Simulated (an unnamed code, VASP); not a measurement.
# ZrN: VASP beside the unnamed code

Wanted: the spread between two codes on one cell, functional and k mesh. The structure shown is the end of the unnamed-code relaxation below.

Calculated with the unnamed code; plane waves, with VASP 6.6.1 beside it; PBEsol.

## Step 1: The starting structure

The structure is tetragonal, space group I4/mmm (No. 139). The conventional cell has a = 3.316 Å, b = 3.316 Å, c = 4.502 Å, α = 90.00°, β = 90.00°, γ = 90.00°. Nearest to Zr lie 6 N at 2.25 to 2.34 Å. N has 6 Zr at 2.25 to 2.34 Å nearest. Farther neighbours and most contacts between anions are not listed.

## Step 2: unnamed code: relaxation, PBEsol

The unnamed code runs on its PAW soft_1 files.

This run makes the geometry at which the two programs are then compared.

input.yaml

```yaml
crystal:
  lattice:
    - [3.31579866, 0.0, 0.0]
    - [0.0, 3.31579866, 0.0]
    - [0.0, 0.0, 4.470718994]
  atoms:
    - { symbol: Zr, position: [0.0, 0.0, 0.0] }
    - { symbol: Zr, position: [0.5, 0.5, 0.5] }
    - { symbol: "N", position: [0.0, 0.0, 0.5] }
    - { symbol: "N", position: [0.5, 0.5, 0.0] }
kpoints:
  mp_grid: { grid: [13, 13, 10] }
scf:
  occupations: { method: fermi_dirac, width: 0.05 }
hamiltonian:
  xc: pbesol
  pseudopotentials: { kind: paw, paw: { folder: soft_1 }, xc_functional: pbe }
basis:
  ecutwfc: 600
output:
  forces: true
  stress: true
relax:
  f_tol: 0.005
  max_steps: 70
  cell: { stress_tol: 0.02, p_target: 0, fix: [a, b, alpha, beta, gamma] }
```

Launch:

```sh
> dft run input.yaml --threads 4 --pin off --max-ram 10240MiB --backend cpu --events-out ev --progress --plain --runs-dir out
```

Numbers of over 12 decimals in the logs are rounded to 6 here.

Log:

```text
Engine: dft, x86_64-unknown-linux-gnu
Pseudopotentials: kind: paw
Pseudopotential: Zr, paw, valence charge 12, recommended cutoff 420 eV (normal), soft_1/Zr.paw
Pseudopotential: N, paw, valence charge 5, recommended cutoff 420 eV (normal), soft_1/N.paw
Functional definition: PBEsol
  exchange = pbesol_x
  correlation = pbesol_c
Crystal: 4 atoms, lattice volume = 49.153 Å³
Basis set: ecut = 600 eV, 1625 PW (Γ), exchange–correlation on 54×54×72 points (8 copies of the dense FFT grid, shifted against one another)
Bands: 21, of which v1, the nominal top of the filled ones, is band 17 counted from 1 (16 counted from 0)
Symmetry: 32 space group operations
Space group: I4/mmm (ITA 139), of the structure as read, at distance tolerance 3.7e-5 Å
k-points: 168 of 1690
Non-local potential: Zr, projectors of the file, l = 0: 3, l = 1: 2, l = 2: 2, l = 3: 1
Non-local potential: N, projectors of the file, l = 0: 2, l = 1: 2, l = 2: 1
PAW form: soft (Blöchl's): semilocal exchange-correlation on the pseudo side does not see the compensation charge
PAW frozen core: Zr, regenerated for the run's functional, and the local potential with it (the file was generated under x = pbe(κ = 0.804, μ = 0.219515), c = pbe(β = 0.066725))
PAW frozen core: N, regenerated for the run's functional, and the local potential with it (the file was generated under x = pbe(κ = 0.804, μ = 0.219515), c = pbe(β = 0.066725))
PAW one-centre angular grid: Zr, 590 points (default); XC on 64 Gauss nodes
PAW one-centre angular grid: N, 110 points (default); XC on 64 Gauss nodes
Initial density: superposition of atomic densities (chi_scale 0.1, normalization cell, long waves kept (reshape's long-wave potential 0.00 eV rms))
Initial wavefunctions: pseudopotential atomic-orbital guess
Functional: x = pbesol(κ = 0.804, μ = 0.123457), c = pbesol(β = 0.046)
SCF iter   1: F=—  HF=-9021.960306 eV  |F-HF|=—  |Δ(HF+E_count)|=         —  Δρ=3.80e-2  dr2=7.51e-1  ethr=3.10e-3  ⟨swp⟩=5.4  Hψ=14857  notcnv=0
preconditioner: auto → Kerker (q_TF=auto, 2.566 Å⁻¹)  [metal: Δε(μ)=0.020 eV  Ē_g=17.303 eV  σ=0.050 eV  W_gap=0.10  n_scr=14 (ndim 8)  ℏωp=29.0 eV  f_vac=0.000  D(μ)=1.21/eV (n_scr^D=6)]
SCF iter   2: F=—  HF=-9021.861601 eV  |F-HF|=—  |Δ(HF+E_count)|=   9.87e-2  Δρ=2.42e-2  dr2=1.49e-1  ethr=2.21e-3  ⟨swp⟩=2.0  Hψ=5317  notcnv=0  defer=7
SCF iter   3: F=—  HF=-9021.849782 eV  |F-HF|=—  |Δ(HF+E_count)|=   1.18e-2  Δρ=8.40e-3  dr2=3.27e-2  ethr=4.38e-4  ⟨swp⟩=2.0  Hψ=4023  notcnv=0  defer=19
SCF iter   4: F=—  HF=-9021.845260 eV  |F-HF|=—  |Δ(HF+E_count)|=   4.52e-3  Δρ=1.29e-3  dr2=4.70e-4  ethr=9.63e-5  ⟨swp⟩=2.0  Hψ=4611  notcnv=0  defer=19
SCF iter   5: F=—  HF=-9021.845331 eV  |F-HF|=—  |Δ(HF+E_count)|=   7.14e-5  Δρ=3.38e-4  dr2=5.09e-5  ethr=1.38e-6  ⟨swp⟩=2.3  Hψ=5929  notcnv=0  defer=19
SCF iter   6: F=—  HF=-9021.845312 eV  |F-HF|=—  |Δ(HF+E_count)|=   1.89e-5  Δρ=6.85e-5  dr2=2.68e-6  ethr=1.50e-7  ⟨swp⟩=2.0  Hψ=5413  notcnv=0  defer=19
SCF iter   7: F=—  HF=-9021.845312 eV  |F-HF|=—  |Δ(HF+E_count)|=   4.22e-7  Δρ=1.64e-5  dr2=1.44e-7  ethr=7.88e-9  ⟨swp⟩=2.2  Hψ=5086  notcnv=0  defer=19
SCF iter   8: F=-9021.845312 eV  HF=-9021.845312 eV  |F-HF|=1.83e-9  |Δ(HF+E_count)|=   2.72e-8  Δρ=2.29e-6  dr2=2.25e-9  ethr=2.94e-10  ⟨swp⟩=4.0  Hψ=11708  notcnv=0
SCF 1 converged in 8 iterations: F = -9021.845312 eV  dr2 = 2.25e-9
  greatest PAW one-centre occupation: 0.995 electrons in one spin orbital (limit 2), on the Zr atom at site 1 (counted from 0), in its partial waves of l = 0
relax step   1: F+E_penalty+E_count = -9021.84531163 eV  Δ(F+E_penalty+E_count) = +0.000e0 eV  max|allowed force component| = 6.003e-30 eV/Å  Δτ_max = 0.0000 Å  P = -8.806 GPa  Ω = 49.153 Å³  fix = [a, b, alpha, beta, gamma]  reactions: a -15.461, b -15.461 GPa  (8 SCF iters, dr2 threshold 1.00e-7 eV, accepted)
[...]
relax step   2: F+E_penalty+E_count = -9021.84990959 eV  Δ(F+E_penalty+E_count) = -4.598e-3 eV  max|allowed force component| = 1.129e-29 eV/Å  Δτ_max = 0.0000 Å  P = -11.069 GPa  Ω = 49.565 Å³  energy of the carried Pulay correction = -2.495e-5 eV  fix = [a, b, alpha, beta, gamma]  reactions: a -16.194, b -16.194 GPa  (5 SCF iters, dr2 threshold 4.00e-7 eV, accepted)
[...]
relax step   3: F+E_penalty+E_count = -9021.85008188 eV  Δ(F+E_penalty+E_count) = -1.723e-4 eV  max|allowed force component| = 1.080e-29 eV/Å  Δτ_max = 0.0000 Å  P = -10.733 GPa  Ω = 49.501 Å³  energy of the carried Pulay correction = -2.112e-5 eV  fix = [a, b, alpha, beta, gamma]  reactions: a -16.083, b -16.083 GPa  (4 SCF iters, dr2 threshold 4.00e-7 eV, accepted)
[...]
relax step   4: F+E_penalty+E_count = -9021.85008230 eV  Δ(F+E_penalty+E_count) = -4.132e-7 eV  max|allowed force component| = 7.346e-30 eV/Å  Δτ_max = 0.0000 Å  P = -10.719 GPa  Ω = 49.499 Å³  energy of the carried Pulay correction = -2.096e-5 eV  fix = [a, b, alpha, beta, gamma]  reactions: a -16.079, b -16.079 GPa  (4 SCF iters, dr2 threshold 2.65e-9 eV, accepted)
[...]
relax step   5: F+E_penalty+E_count = -9021.85010414 eV  Δ(F+E_penalty+E_count) = -2.185e-5 eV  max|allowed force component| = 2.169e-30 eV/Å  Δτ_max = 0.0000 Å  P = -10.719 GPa  Ω = 49.499 Å³  fix = [a, b, alpha, beta, gamma]  reactions: a -16.079, b -16.079 GPa  stress off target by 1.12e-3 GPa on what of the cell is left free  SCF on the basis re-selected at this cell (its energy is not comparable with the rows above)  (4 SCF iters)
basis re-selected at this cell: Δ(F+E_penalty+E_count) = -2.185e-5 eV, ΔP = +0.000 GPa vs the last step (what re-selecting the basis moved, of the pressure what is left beyond the Pulay correction that the steps carried, after the strain that the cell walked since its last selection, with what the two solves' SCF thresholds leave and, on support functions, any second-order correction that the steps lacked; it is no m [...]
SCF converged after 4 iterations
Free energy (F): -9021.850104 eV
Harris-Foulkes:  -9021.850104 eV  (|F-HF|=1.82e-12)
Internal energy: -9021.839370 eV  (E = F + TS)
E sigma→0 (E₀):  -9021.844737 eV
Entropy (-TS):   -0.010735 eV (-2.684 meV/atom)
Fermi energy:    17.002222 eV
--- Per-component energies (eV) ---
  E_band       = -72.587555
  E_kinetic    = 890.059366
  E_local      = -1209.242004  (includes V_loc(G=0)·N_el)
  E_nonlocal   = 219.873841
  E_hartree    = 387.546797
  E_xc         = -427.992109
  E_vxc        = -518.605035  (∫ρ·V_xc dr)
  E_paw        = -6064.740020  (= ΣΔE_a)
  E_vpaw       = -229.767351  (= ΣTr[D̂ρ^β])
  E_aug_tail   = 0.000030  (compensation charges beyond the density's cutoff)
  E_ewald      = -2817.732911
  E_core_change = 0.387640  (= ΣΔE_core)
  E_smearing   = -0.010735  (= −TS)
  E_closure    = 0.000000  (closes the sum)
  Σ components = -9021.850104   (vs F -9021.850104, Δ=0.00e0)
--- Forces (eV/Å), atoms counted from 1 ---
  atom   1  Zr     0.00000000     0.00000000     0.00000000
  atom   2  Zr     0.00000000     0.00000000     0.00000000
  atom   3  N      0.00000000     0.00000000     0.00000000
  atom   4  N      0.00000000     0.00000000     0.00000000
  max |Σ_I F_I| component: 1.03e-29 eV/Å
--- Stress (GPa, compression-positive) ---
      -16.078882       0.000000       0.000000
        0.000000     -16.078882       0.000000
        0.000000       0.000000       0.001115
  P = ⅓ Tr σ = -10.7189 GPa (-107.189 kbar)
--- Relaxed structure (4 steps of the walk, 4 accepted, 1 SCFs on fresh bases) ---
  F+E_penalty+E_count = -9021.85010414 eV   max|allowed force component| = 2.169e-30 eV/Å   (the final SCF, on the basis selected at the relaxed cell)
  cell:  # Å, volume = 49.4987 Å³
    - [3.31579866, 0, 0.0]
    - [0, 3.31579866, 0.0]
    - [0.0, 0.0, 4.502126]
  atoms:
    - { symbol: Zr, position: [0, 0, 0] }
    - { symbol: Zr, position: [0.5, 0.5, 0.5] }
    - { symbol: N, position: [0, 0.0, 0.5] }
    - { symbol: N, position: [0.5, 0.5, 0] }
```

The job ended after 14 s (4 threads of Intel Xeon Platinum 8223CL at 3.00GHz (Skylake/Cascade Lake), shared host; peak memory 0.61 GiB).

## Step 3: VASP: single point, PBEsol, pair 1

The same cell, functional, mesh and smearing now go to VASP, with its own data sets.

Lines of VASP's logs that name or quote its potential files are left out.

INCAR

```
SYSTEM = ZrN
PREC = Accurate
ENCUT = 600
EDIFF = 1E-06
NELM = 120
ISMEAR = -1
SIGMA = 0.05
LREAL = .FALSE.
ALGO = Normal
GGA = PS
NBANDS = 23
LASPH = .TRUE.
LORBIT = 11
LWAVE = .FALSE.
LCHARG = .FALSE.
ISIF = 2
GGA_COMPAT = .FALSE.
KPAR = 2
```

POSCAR

```
ZrN
1.0
    3.3157986600      0.0000000000      0.0000000000
    0.0000000000      3.3157986600      0.0000000000
    0.0000000000      0.0000000000      4.5021261847
Zr N
2 2
Direct
    0.0000000000      0.0000000000      0.0000000000
    0.5000000000      0.5000000000      0.5000000000
    0.0000000000      0.0000000000      0.5000000000
    0.5000000000      0.5000000000      0.0000000000
```

KPOINTS

```
Automatic mesh
0
Gamma
13 13 10
0 0 0
```

Potentials, in the order of the species: Zr_sv and N (PBE family, release 64).

Launch:

```sh
> mpirun -np 2 vasp_std
```

Log:

```text
[banner, memory and clock lines left out]
running    2 mpi-ranks, on    1 nodes
 distrk:  each k-point on    1 cores,    2 groups
 distr:  one band on    1 cores,    1 groups

 POSCAR found type information on POSCAR ZrN
 POSCAR found :  2 types and       4 ions
|                                                                             |
|               ----> ADVICE to this user running VASP <----                  |
|                                                                             |
|     You enforced a specific xc type in the INCAR file but a different       |
|     [... a line on the potential file left out ...]
|     I HOPE YOU KNOW WHAT YOU ARE DOING!                                     |
|                                                                             |

 LDA part: xc-table for (Slater+PW92), standard interpolation
 POSCAR, INCAR and KPOINTS ok, starting setup
 FFT: planning ... GRIDC
 FFT: planning ... GRID_SOFT
 FFT: planning ... GRID
 WAVECAR not read
 entering main loop
       N       E                     dE             d eps       ncg     rms          rms(c)
DAV:   1     0.323697056954E+03    0.32370E+03   -0.20755E+04  7728   0.170E+03
DAV:   2    -0.249099114732E+02   -0.34861E+03   -0.33464E+03  9176   0.443E+02
DAV:   3    -0.484091879253E+02   -0.23499E+02   -0.23263E+02 12981   0.106E+02
DAV:   4    -0.494194582851E+02   -0.10103E+01   -0.10090E+01 10420   0.178E+01
DAV:   5    -0.494391842972E+02   -0.19726E-01   -0.19724E-01 11434   0.232E+00    0.300E+01
DAV:   6    -0.431735246666E+02    0.62657E+01   -0.34111E+01  9363   0.344E+01    0.127E+01
DAV:   7    -0.430254554702E+02    0.14807E+00   -0.29106E+00 11552   0.912E+00    0.822E+00
DAV:   8    -0.429785166756E+02    0.46939E-01   -0.38197E-01  9320   0.429E+00    0.113E+00
DAV:   9    -0.429669911710E+02    0.11526E-01   -0.90998E-02 11035   0.150E+00    0.596E-01
DAV:  10    -0.429665636302E+02    0.42754E-03   -0.89672E-03  9402   0.748E-01    0.145E-01
DAV:  11    -0.429665962847E+02   -0.32655E-04   -0.36539E-04 11962   0.160E-01    0.237E-02
DAV:  12    -0.429665890826E+02    0.72022E-05   -0.90547E-06 10173   0.263E-02    0.619E-03
DAV:  13    -0.429665892389E+02   -0.15636E-06   -0.14730E-06  7541   0.935E-03
   1 F= -.42966589E+02 E0= -.42961226E+02  d E =-.107273E-01
```

(Part 1 of 2 ends here.)

[Lines on the potential files, build, host, timing and source positions are cut from VASP's logs without a mark.]

[Logs are printed without paths, hosts, clocks, repeated set-up lines and the standing remarks that a program may print on its own settings, such as how far it seeks lower states.]

[Hosts, paths, dates, database ids (printed as entryN), source tags and the programs' standing remarks are cut or masked in the printed files.]

[VASP runs that did not converge can be left out without a line of their own.]
